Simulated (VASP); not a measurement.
VASP runs on Bi (space group R-3m) share one base input (PBE GGA, plane waves, VASP's PBE PAW potentials (set 64)) and change the settings named in each case.

File POSCAR:
```
Bi
1.0
  4.1037490000  -2.2411020000   0.0000000000
  4.1037490000   2.2411020000   0.0000000000
  2.8798580000   0.0000000000   3.6837090000
Bi
2
Cart
  2.5944413040  -0.0000000000   0.8619879060
  8.4929146960   0.0000000000   2.8217210940
```

### KPOINTS
```
Automatic mesh
0
Gamma
7 7 7
0 0 0
```

**INCAR**
```
SYSTEM = Bi
PREC = Accurate; ENCUT = 300; LREAL = F
LASPH = T
EDIFF = 1E-6; NELM = 100; ALGO = Normal
LMAXMIX = 4
ISMEAR = 0; SIGMA = 0.05
GGA = PE
ISIF = 2
LWAVE = F; LCHARG = F
```

POTCAR, in this order: Bi_d (PBE.64 set). Program: vasp_std.

```tsv
change	E(σ→0) (eV/atom)	pressure (GPa)	largest force (eV/Å)	−TS (eV)
base run	-3.8643	3.57	0.373	0.0000
GGA = PS	-4.3082	0.95	0.297	0.0000
GGA_COMPAT = .FALSE., LNONCOLLINEAR = .TRUE., LSORBIT = .TRUE., MAGMOM = 0.0 0.0 0.0 0.0 0.0 0.0, program vasp_ncl	-4.6567	4.40	0.327	-0.0003
KPOINTS 6×6×6 Γ-centred mesh	-3.8634	…	…	…
```

Question: What belongs in the gaps?

Answer: 
- KPOINTS 6×6×6 Γ-centred mesh, pressure (GPa): 3.64
- KPOINTS 6×6×6 Γ-centred mesh, largest force (eV/Å): 0.287
- KPOINTS 6×6×6 Γ-centred mesh, −TS (eV): -0.0011

Energies of different potentials or functionals have different zeros.  Unless said otherwise, spin-orbit coupling is left out, though it shifts the bands of the heavy elements here. At 300 eV the pressure can carry a Pulay error. The forces and −TS of this semimetal are not converged with the k-mesh: the largest force goes from 0.373 eV/Å at 7×7×7 to 0.287 eV/Å at 6×6×6, so the force changes with functional or spin-orbit coupling in the table can't be told from mesh error.

Left out are runs that ran out of time, are held back, or changed the cell or the kind of run, fixed moments of cells without a moment, rows past the twelfth, gaps on odd meshes, pressures of charged cells and columns that move by less than the noise.

The structure is a typed Bi crystal. The cell was not relaxed at this level, forces remain on its atoms, its lattice was scaled by up to 2.5 %.
